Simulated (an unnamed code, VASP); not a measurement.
# WS2 in two plane-wave programs

Aim: how closely do two programs agree when they are given the same cell, functional and k mesh? The cell is generated by rule, not measured, and may not be a known phase. Of the first pair: The structure shown is the start of the unnamed-code relaxation below; VASP solves that cell, so the two are compared at the walk's first step.

Calculated with the unnamed code; plane waves, with VASP 6.6.1 beside it; PBE with D3(BJ).

## (1) Starting point

It takes space group R3m (No. 160, trigonal). The conventional cell has a = 3.235 Å, b = 3.235 Å, c = 18.500 Å, α = 90.00°, β = 90.00°, γ = 120.00°. Nearest to S lie 3 W at 2.44 Å. Nearest to W lie 6 S at 2.44 Å. Farther neighbours and most contacts between anions are not listed.

## (2) the unnamed code: relaxation, PBE with D3(BJ)

The unnamed code runs on its default PAW (the set named soft_2) files.

The two programs are compared at the cell with which this relaxation starts, whose forces are those of its first step.

input.yaml reads:

```yaml
crystal:
  lattice:
    - [3.235, 0.0, 0.0]
    - [-1.6175, 2.8015921812, 0.0]
    - [0.0, 0.0, 18.5]
  atoms:
    - { symbol: S, position: [0.3333333333, 0.6666666667, 0.0] }
    - { symbol: W, position: [0.0, 0.0, 0.0848648649] }
    - { symbol: S, position: [0.3333333333, 0.6666666667, 0.1697297297] }
    - { symbol: S, position: [0.0, 0.0, 0.3333333333] }
    - { symbol: W, position: [0.6666666667, 0.3333333333, 0.4181981982] }
    - { symbol: S, position: [0.0, 0.0, 0.5030630631] }
    - { symbol: S, position: [0.6666666667, 0.3333333333, 0.6666666667] }
    - { symbol: W, position: [0.3333333333, 0.6666666667, 0.7515315315] }
    - { symbol: S, position: [0.6666666667, 0.3333333333, 0.8363963964] }
kpoints:
  mp_grid: { grid: [8, 8, 2] }
scf:
  occupations: { method: fixed }
  max_iter: 120
hamiltonian:
  xc: pbe
  dispersion: d3bj
output: {}
relax:
  f_tol: 0.01
  max_steps: 40
  cell: { fix: [a, b, angles] }
```

Command:

```console
$ dft run input.yaml --threads 4 --pin off --max-ram 10240MiB --backend cpu --events-out ev --progress --plain --runs-dir out
```

Numbers of over 12 decimals in the logs are rounded to 6 here.

The log of the run:

```text
Engine: dft, x86_64-unknown-linux-gnu
Pseudopotentials: kind: paw
Pseudopotential: S, paw, valence charge 6, recommended cutoff 420 eV (normal), S.paw
Pseudopotential: W, paw, valence charge 14, recommended cutoff 420 eV (normal), W.paw
Functional definition: PBE
  parameter kappa = 0.804
  parameter beta = 0.066725
  exchange = pbe_x(kappa = kappa, mu = beta*pi^2/3)
  correlation = pbe_c(beta = beta)
Crystal: 9 atoms, lattice volume = 167.668 Å³
Basis set: ecut = 420 eV, 3337 PW (Γ), exchange–correlation on 48×48×250 points (8 copies of the dense FFT grid, shifted against one another)
Bands: 48, of which v1, the nominal top of the filled ones, is band 39 counted from 1 (38 counted from 0)
Symmetry: 18 space group operations
Space group: R3m (ITA 160), of the structure as read, at distance tolerance 5.5e-5 Å
k-points: 20 of 128 (time reversal used)
Non-local potential: S, projectors of the file, l = 0: 2, l = 1: 2, l = 2: 2
Non-local potential: W, projectors of the file, l = 0: 3, l = 1: 2, l = 2: 2, l = 3: 1
PAW form: soft (Blöchl's): semilocal exchange-correlation on the pseudo side does not see the compensation charge
PAW one-centre angular grid: S, 110 points (default); XC on 64 Gauss nodes
PAW one-centre angular grid: W, 590 points (default); XC on 64 Gauss nodes
Initial density: superposition of atomic densities (neutral atoms: chi_scale 0, normalization atom), corrected by the library's trained network
Initial wavefunctions: pseudopotential atomic-orbital guess
Functional: x = pbe(κ = 0.804, μ = 0.219515), c = pbe(β = 0.066725)
SCF iter   1: F=—  HF=-36577.740739 eV  |F-HF|=—  |Δ(HF+E_count)|=         —  Δρ=4.75e-3  dr2=1.57e-2  ethr=1.77e-3  ⟨swp⟩=5.0  Hψ=3502  notcnv=0  defer=101
preconditioner: auto → Resta (q_TF=auto, 2.402 Å⁻¹)  ε∞=7.7  [insulator: Δε(μ)=1.111 eV  Ē_g=8.155 eV  n_scr=44 (ndim 8)  ℏωp=21.1 eV  f_vac=0.018  ε∞_Penn≈7.7]
SCF iter   2: F=—  HF=-36577.749631 eV  |F-HF|=—  |Δ(HF+E_count)|=   8.89e-3  Δρ=2.59e-3  dr2=2.96e-3  ethr=2.02e-5  ⟨swp⟩=2.1  Hψ=1596  notcnv=0  defer=134
SCF iter   3: F=—  HF=-36577.755489 eV  |F-HF|=—  |Δ(HF+E_count)|=   5.86e-3  Δρ=1.02e-3  dr2=5.70e-4  ethr=3.79e-6  ⟨swp⟩=2.0  Hψ=1370  notcnv=0  defer=134
SCF iter   4: F=—  HF=-36577.756582 eV  |F-HF|=—  |Δ(HF+E_count)|=   1.09e-3  Δρ=6.99e-5  dr2=1.29e-5  ethr=7.31e-7  ⟨swp⟩=2.0  Hψ=1475  notcnv=0  defer=134
SCF iter   5: F=—  HF=-36577.756323 eV  |F-HF|=—  |Δ(HF+E_count)|=   2.60e-4  Δρ=1.81e-5  dr2=8.37e-7  ethr=1.65e-8  ⟨swp⟩=2.0  Hψ=1356  notcnv=0  defer=61
SCF iter   6: F=—  HF=-36577.756323 eV  |F-HF|=—  |Δ(HF+E_count)|=   5.32e-7  Δρ=5.92e-6  dr2=1.01e-7  ethr=1.28e-10  ⟨swp⟩=5.0  Hψ=3708  notcnv=0
SCF iter   7: F=-36577.756323 eV  HF=-36577.756323 eV  |F-HF|=5.17e-10  |Δ(HF+E_count)|=   7.78e-8  Δρ=1.81e-6  dr2=1.06e-8  ethr=1.28e-10  ⟨swp⟩=4.1  Hψ=3053  notcnv=0
SCF 1 converged in 7 iterations: F = -36577.756323 eV  dr2 = 1.06e-8
  greatest PAW one-centre occupation: 1.000 electrons in one spin orbital (limit 2), on the W atom at site 7 (counted from 0), in its partial waves of l = 0
relax step   1: F+E_penalty+E_count = -36577.75632345 eV  Δ(F+E_penalty+E_count) = +0.000e0 eV  max|allowed force component| = 4.055e-1 eV/Å  Δτ_max = 0.0000 Å  P = -6.976 GPa  Ω = 167.668 Å³  fix = [a, b, alpha, beta, gamma]  reactions: a -8.093, b -8.093 GPa  (7 SCF iters, dr2 threshold 1.00e-7 eV, accepted)
[...]
relax step   2: F+E_penalty+E_count = -36577.79805236 eV  Δ(F+E_penalty+E_count) = -4.173e-2 eV  max|allowed force component| = 2.397e-1 eV/Å  Δτ_max = 0.0251 Å  P = -3.228 GPa  Ω = 161.166 Å³  energy of the carried Pulay correction = +1.044e-3 eV  fix = [a, b, alpha, beta, gamma]  reactions: a -6.025, b -6.025 GPa  (6 SCF iters, dr2 threshold 9.00e-7 eV, accepted)
[...]
relax step   3: F+E_penalty+E_count = -36577.80734438 eV  Δ(F+E_penalty+E_count) = -9.292e-3 eV  max|allowed force component| = 2.600e-2 eV/Å  Δτ_max = 0.0034 Å  P = -4.650 GPa  Ω = 162.270 Å³  energy of the carried Pulay correction = +8.642e-4 eV  fix = [a, b, alpha, beta, gamma]  reactions: a -6.876, b -6.876 GPa  (5 SCF iters, dr2 threshold 9.00e-7 eV, accepted)
[...]
relax step   4: F+E_penalty+E_count = -36577.80739876 eV  Δ(F+E_penalty+E_count) = -5.438e-5 eV  max|allowed force component| = 3.646e-3 eV/Å  Δτ_max = 0.0026 Å  P = -4.534 GPa  Ω = 162.403 Å³  energy of the carried Pulay correction = +8.425e-4 eV  fix = [a, b, alpha, beta, gamma]  reactions: a -6.796, b -6.796 GPa  (5 SCF iters, dr2 threshold 1.00e-7 eV, accepted)
[...]
relax step   5: F+E_penalty+E_count = -36577.80658856 eV  Δ(F+E_penalty+E_count) = +8.102e-4 eV  max|allowed force component| = 3.711e-3 eV/Å  Δτ_max = 0.0000 Å  P = -4.535 GPa  Ω = 162.403 Å³  fix = [a, b, alpha, beta, gamma]  reactions: a -6.796, b -6.796 GPa  stress off target by 1.25e-2 GPa on what of the cell is left free  SCF on the basis re-selected at this cell (its energy is not comparable with the rows above)  (6 SCF iters)
basis re-selected at this cell: Δ(F+E_penalty+E_count) = +8.102e-4 eV, ΔP = -0.001 GPa vs the last step (what re-selecting the basis moved, of the pressure what is left beyond the Pulay correction that the steps carried, after the strain that the cell walked since its last selection, with what the two solves' SCF thresholds leave and, on support functions, any second-order correction that the steps lacked; it is no measure of the basis error at this ecutwfc). The dense FFT grid was sized anew with the basis: this SCF ran on 24×24×120 points, the steps before it on 24×24×125, so part of this shift can come from that change (see relax.cell in the input reference). [rest of the remark cut]
SCF converged after 6 iterations
Free energy (F): -36577.806589 eV
Harris-Foulkes:  -36577.806589 eV  (|F-HF|=1.46e-11)
Internal energy: -36577.806589 eV  (E = F + TS)
E sigma→0 (E₀):  -36577.806589 eV
Fermi energy:    11.741448 eV
--- Per-component energies (eV) ---
  E_band       = -576.753903
  E_kinetic    = 1993.741800
  E_local      = -4980.863481  (includes V_loc(G=0)·N_el)
  E_nonlocal   = 172.088641
  E_hartree    = 1943.029242
  E_xc         = -1384.661102
  E_vxc        = -1242.770263  (∫ρ·V_xc dr)
  E_paw        = -29289.113067  (= ΣΔE_a)
  E_vpaw       = -405.009292  (= ΣTr[D̂ρ^β])
  E_aug_tail   = -0.000173  (compensation charges beyond the density's cutoff)
  E_ewald      = -5028.246159
  E_disp       = -3.782289  (pairwise vdW)
  E_smearing   = -0.000000  (= −TS)
  E_closure    = -0.000000  (closes the sum)
  Σ components = -36577.806589   (vs F -36577.806589, Δ=0.00e0)
--- Forces (eV/Å), atoms counted from 1 ---
  atom   1  S      0.00000000     0.00000000    -0.00371075
  atom   2  W     -0.00000000    -0.00000000     0.00019751
  atom   3  S      0.00000000     0.00000000     0.00351494
  atom   4  S     -0.00000000     0.00000000    -0.00371075
  atom   5  W     -0.00000000    -0.00000000     0.00019751
  atom   6  S      0.00000000     0.00000000     0.00351494
  atom   7  S     -0.00000000     0.00000000    -0.00371075
  atom   8  W     -0.00000000    -0.00000000     0.00019751
  atom   9  S      0.00000000     0.00000000     0.00351494
  max |Σ_I F_I| component: 5.09e-6 eV/Å
--- Stress (GPa, compression-positive) ---
       -6.795789      -0.000000       0.000000
       -0.000000      -6.795789       0.000000
       -0.000000       0.000000      -0.012489
  P = ⅓ Tr σ = -4.5347 GPa (-45.347 kbar)
--- Relaxed structure (4 steps of the walk, 4 accepted, 1 SCFs on fresh bases) ---
  F+E_penalty+E_count = -36577.80658856 eV   max|allowed force component| = 3.711e-3 eV/Å   (the final SCF, on the basis selected at the relaxed cell)
  cell:  # Å, volume = 162.4032 Å³
    - [3.235000, 0, 0]
    - [-1.617500, 2.801592, 0]
    - [0, 0, 17.919062]
  atoms:
    - { symbol: S, position: [0.333333, 0.666667, -0.00137311] }
    - { symbol: W, position: [0, 0, 0.084843] }
    - { symbol: S, position: [0.333333, 0.666667, 0.171124] }
    - { symbol: S, position: [0, 0, 0.331960] }
    - { symbol: W, position: [0.666667, 0.333333, 0.418177] }
    - { symbol: S, position: [0, 0, 0.504458] }
    - { symbol: S, position: [0.666667, 0.333333, 0.665294] }
    - { symbol: W, position: [0.333333, 0.666667, 0.751510] }
    - { symbol: S, position: [0.666667, 0.333333, 0.837791] }
```

Wall time 4.2 s (4 threads of AMD EPYC 9R45 (Zen 5), shared host); peak memory 0.6 GiB.

## (3) VASP: single point, PBE with D3(BJ), start cell, pair 1

The same cell, functional and mesh now go to VASP, with its own data sets.

Lines of VASP's logs that name or quote its potential files are left out.

INCAR reads:

```
SYSTEM = WS2
PREC = Accurate
ENCUT = 520
EDIFF = 1E-06
NELM = 120
ISMEAR = 0
SIGMA = 0.01
LREAL = .FALSE.
ALGO = Normal
GGA = PE
IVDW = 12
NBANDS = 36
LASPH = .TRUE.
LORBIT = 11
LWAVE = .FALSE.
LCHARG = .FALSE.
ISIF = 2
GGA_COMPAT = .FALSE.
EFERMI = MIDGAP
KPAR = 2
```

POSCAR reads:

```
WS2
1.0
    3.2350000000      0.0000000000      0.0000000000
   -1.6175000000      2.8015920000      0.0000000000
    0.0000000000      0.0000000000     18.5000000000
S W
6 3
Direct
    0.3333333333      0.6666666667      0.0000000000
    0.3333333333      0.6666666667      0.1697297297
    0.0000000000      0.0000000000      0.3333333514
    0.0000000000      0.0000000000      0.5030630811
    0.6666666667      0.3333333333      0.6666666486
    0.6666666667      0.3333333333      0.8363963784
    0.0000000000      0.0000000000      0.0848648649
    0.6666666667      0.3333333333      0.4181982162
    0.3333333333      0.6666666667      0.7515315135
```

KPOINTS reads:

```
Automatic mesh
0
Gamma
8 8 2
0 0 0
```

Potentials, in the order of the species: S and W (PBE family, release 64).

Command:

```console
$ mpirun -np 2 vasp_std
```

The log of the run:

```text
[banner, memory and clock lines left out]
running    2 mpi-ranks, on    1 nodes
 distrk:  each k-point on    1 cores,    2 groups
 distr:  one band on    1 cores,    1 groups

 POSCAR found type information on POSCAR S W
 POSCAR found :  2 types and       9 ions
 LDA part: xc-table for (Slater+PW92), standard interpolation
 POSCAR, INCAR and KPOINTS ok, starting setup
 FFT: planning ... GRIDC
 FFT: planning ... GRID_SOFT
 FFT: planning ... GRID
 WAVECAR not read
 entering main loop
       N       E                     dE             d eps       ncg     rms          rms(c)
DAV:   1     0.283226782398E+03    0.28323E+03   -0.23959E+04  1440   0.132E+03
DAV:   2    -0.495121773574E+02   -0.33274E+03   -0.32034E+03  1904   0.285E+02
DAV:   3    -0.748419170728E+02   -0.25330E+02   -0.25050E+02  1812   0.755E+01
DAV:   4    -0.755779970273E+02   -0.73608E+00   -0.73318E+00  2056   0.139E+01
DAV:   5    -0.755931586529E+02   -0.15162E-01   -0.15142E-01  1868   0.192E+00    0.445E+01
DAV:   6    -0.716014387229E+02    0.39917E+01   -0.20407E+01  2048   0.179E+01    0.203E+01
DAV:   7    -0.711744167482E+02    0.42702E+00   -0.59218E+00  1992   0.116E+01    0.110E+01
DAV:   8    -0.709582440172E+02    0.21617E+00   -0.72178E-01  2096   0.439E+00    0.163E+00
DAV:   9    -0.709487331186E+02    0.95109E-02   -0.12274E-01  1980   0.149E+00    0.623E-01
DAV:  10    -0.709472912230E+02    0.14419E-02   -0.22074E-02  2096   0.735E-01    0.545E-01
DAV:  11    -0.709473238392E+02   -0.32616E-04   -0.44758E-03  2024   0.317E-01    0.151E-01
DAV:  12    -0.709472652486E+02    0.58591E-04   -0.10223E-03  2060   0.170E-01    0.707E-02
DAV:  13    -0.709472803255E+02   -0.15077E-04   -0.10115E-04  1992   0.463E-02    0.126E-02
DAV:  14    -0.709472809460E+02   -0.62049E-06   -0.46641E-06  1824   0.108E-02
   1 F= -.74599869E+02 E0= -.74599869E+02  d E =0.000000E+00
```

Parts of OUTCAR (step 3):

```text
ion  position               nearest neighbor table
   1  0.333  0.667  0.000-   7 2.44   7 2.44   7 2.44
   2  0.333  0.667  0.170-   7 2.44   7 2.44   7 2.44
   3  0.000  0.000  0.333-   8 2.44   8 2.44   8 2.44
   4  0.000  0.000  0.503-   8 2.44   8 2.44   8 2.44
   5  0.667  0.333  0.667-   9 2.44   9 2.44   9 2.44
   6  0.667  0.333  0.836-   9 2.44   9 2.44   9 2.44
   7  0.000  0.000  0.085-   2 2.44   1 2.44   2 2.44   2 2.44   1 2.44   1 2.44
   8  0.667  0.333  0.418-   3 2.44   4 2.44   3 2.44   3 2.44   4 2.44   4 2.44
   9  0.333  0.667  0.752-   5 2.44   6 2.44   5 2.44   6 2.44   5 2.44   6 2.44

  LATTYP: Found a hexagonal cell.
 ALAT       =     3.2350000000
 C/A-ratio  =     5.7187017002

 Subroutine GETGRP returns: Found  6 space group operations
 (whereof  6 operations were pure point group operations)

The static configuration has the point symmetry C_3v.

 Found     20 irreducible k-points:

   k-points           NKPTS =     20   k-points in BZ     NKDIM =     20   number of bands    NBANDS=     36

   dimension x,y,z NGX =    24 NGY =   24 NGZ =  140
   dimension x,y,z NGXF=    48 NGYF=   48 NGZF=  280

   ENCUT  =  520.0 eV  38.22 Ry    6.18 a.u.   6.01  6.01 34.40*2*pi/ulx,y,z

   NELECT =      54.0000    total number of electrons

 k-points in reciprocal lattice and weights: Automatic mesh
   0.00000000  0.00000000  0.00000000       0.008
   0.12500000  0.00000000  0.00000000       0.047
   0.25000000  0.00000000  0.00000000       0.047
   0.37500000  0.00000000  0.00000000       0.047
   0.50000000  0.00000000  0.00000000       0.023
   0.12500000  0.12500000  0.00000000       0.047
   0.25000000  0.12500000  0.00000000       0.094
   0.37500000  0.12500000  0.00000000       0.094
   0.25000000  0.25000000  0.00000000       0.047
[...]
0.25000000  0.25000000  0.50000000       0.047
   0.37500000  0.25000000  0.50000000       0.047

 average (electrostatic) potential at core
       1 -86.2266       2 -86.2319       3 -86.2266       4 -86.2320       5 -86.2267
       6 -86.2319       7 -40.6201       8 -40.6201       9 -40.6201

 E-fermi :   6.4889

 k-point     1 :       0.0000    0.0000    0.0000
  band No.  band energies     occupation
    ...
     23       3.5691      2.00000
     24       4.5289      2.00000
     25       4.8741      2.00000
     26       5.8085      2.00000
     27       5.8085      2.00000
     28       7.9105      0.00000
     29       7.9126      0.00000
     30       7.9663      0.00000
     31       7.9668      0.00000
     32       7.9669      0.00000
    ...

 k-point     2 :       0.1250    0.0000    0.0000
  band No.  band energies     occupation
    ...
     23       3.7178      2.00000
     24       4.5847      2.00000
     25       4.8332      2.00000
     26       5.3668      2.00000
     27       5.3874      2.00000
     28       7.5962      0.00000
     29       7.7714      0.00000
     30       7.8149      0.00000
     31       7.8205      0.00000
     32       7.9310      0.00000
    ...

 k-point     3 :       0.2500    0.0000    0.0000
  band No.  band energies     occupation
    ...
     23       3.5306      2.00000
     24       4.0827      2.00000
     25       4.4175      2.00000
     26       4.4302      2.00000
     27       4.5044      2.00000
     28       7.2043      0.00000
     29       7.5329      0.00000
     30       7.6777      0.00000
     31       7.6925      0.00000
     32       7.7376      0.00000
    ...

 Edisp (eV)   -3.65259

  Total      -9.27355    -9.27354    -5.72874    -0.00000     0.00000     0.00000
  in kB     -88.61465   -88.61463   -54.74173    -0.00000     0.00000     0.00000
  external pressure =      -77.32 kB  Pullay stress =        0.00 kB

  energy-cutoff  :      520.00
  volume of cell :      167.67
      direct lattice vectors                 reciprocal lattice vectors
     3.235000000  0.000000000  0.000000000     0.309119011  0.178469956  0.000000000
    -1.617500000  2.801592000  0.000000000     0.000000000  0.356939911  0.000000000
     0.000000000  0.000000000 18.500000000     0.000000000  0.000000000  0.054054054

 POSITION                                       TOTAL-FORCE (eV/Angst)
 -----------------------------------------------------------------------------------
     -0.00000      1.86773      0.00000        -0.000000     -0.000000      0.477638
     -0.00000      1.86773      3.14000        -0.000000      0.000000     -0.465098
      0.00000      0.00000      6.16667         0.000000     -0.000000      0.477638
      0.00000      0.00000      9.30667        -0.000000      0.000000     -0.465098
      1.61750      0.93386     12.33333        -0.000000     -0.000000      0.477638
      1.61750      0.93386     15.47333         0.000000      0.000000     -0.465098
      0.00000      0.00000      1.57000         0.000000     -0.000000     -0.012540
      1.61750      0.93386      7.73667        -0.000000      0.000000     -0.012540
     -0.00000      1.86773     13.90333         0.000000     -0.000000     -0.012540
 -----------------------------------------------------------------------------------
    total drift:                               -0.000000      0.000002     -0.000287

  FREE ENERGIE OF THE ION-ELECTRON SYSTEM (eV)
  ---------------------------------------------------
  free  energy   TOTEN  =       -74.5998686625 eV

  energy  without entropy=      -74.5998686625  energy(sigma->0) =      -74.59986866

 total charge
# of ion       s       p       d       tot
------------------------------------------
    1        1.360   2.341   0.000   3.701
    2        1.360   2.341   0.000   3.701
    3        1.360   2.341   0.000   3.701
    4        1.360   2.341   0.000   3.701
    5        1.360   2.341   0.000   3.701
    6        1.360   2.341   0.000   3.701
    7        0.545   0.662   4.149   5.356
    8        0.545   0.662   4.149   5.356
    9        0.545   0.662   4.149   5.356
--------------------------------------------------
tot          9.796  16.030  12.447  38.273

[... 3 further parts left out ...]
```

This run has no spin polarisation, so a moment on W, if there is one, isn't seen. The data set W keeps the semicore shell frozen, which is cheaper and a little less accurate.

## (4) Differences

Known differences besides the potentials themselves: fixed occupations in the unnamed code, narrow Gaussian smearing in VASP; the data sets hold 78 valence electrons in the unnamed code (on its default PAW (the set named soft_2) files) and 54 in VASP; the cutoff is 420 eV in the unnamed code and 520 eV in VASP. Total energies have different zeros and are not compared.

Forces (eV/Å; atoms numbered as in POSCAR):

| atom | unnamed code x, y, z | VASP x, y, z |
| --- | --- | --- |
| S1 | 0.000, 0.000, 0.405 | 0.000, 0.000, 0.478 |
| S2 | 0.000, 0.000, -0.393 | 0.000, 0.000, -0.465 |
| S3 | 0.000, 0.000, 0.405 | 0.000, 0.000, 0.478 |
| S4 | 0.000, 0.000, -0.393 | 0.000, 0.000, -0.465 |
| S5 | 0.000, 0.000, 0.405 | 0.000, 0.000, 0.478 |
| S6 | 0.000, 0.000, -0.393 | 0.000, 0.000, -0.465 |
| W7 | 0.000, 0.000, -0.012 | 0.000, 0.000, -0.013 |
| W8 | 0.000, 0.000, -0.012 | 0.000, 0.000, -0.013 |
| W9 | 0.000, 0.000, -0.012 | 0.000, 0.000, -0.013 |

The forces differ by 34 meV/Å r.m.s., which is 15.3 % of the r.m.s. force of 0.222 eV/Å (both taken over all components).

## (5) What the set-up changes

Further runs change the set-up of one program: the unnamed code's method, potentials or start, or VASP's data sets, cutoff or form of LDA. The table gives that difference for each run.

| run | r.m.s. force difference (meV/Å) |
| --- | --- |
| as above | 34 |
| VASP with the data sets S and W_sv and a cutoff of 400 eV | 1.5 |

(Part 1 of 2 ends here.)

[Lines on the potential files, build, host, timing and source positions are cut from VASP's logs without a mark.]

[Logs are printed without paths, hosts, clocks, repeated set-up lines and the standing remarks that a program may print on its own settings, such as how far it seeks lower states.]

[Hosts, paths, dates, database ids (printed as entryN), source tags and the programs' standing remarks are cut or masked in the printed files.]

[VASP runs that did not converge can be left out without a line of their own.]
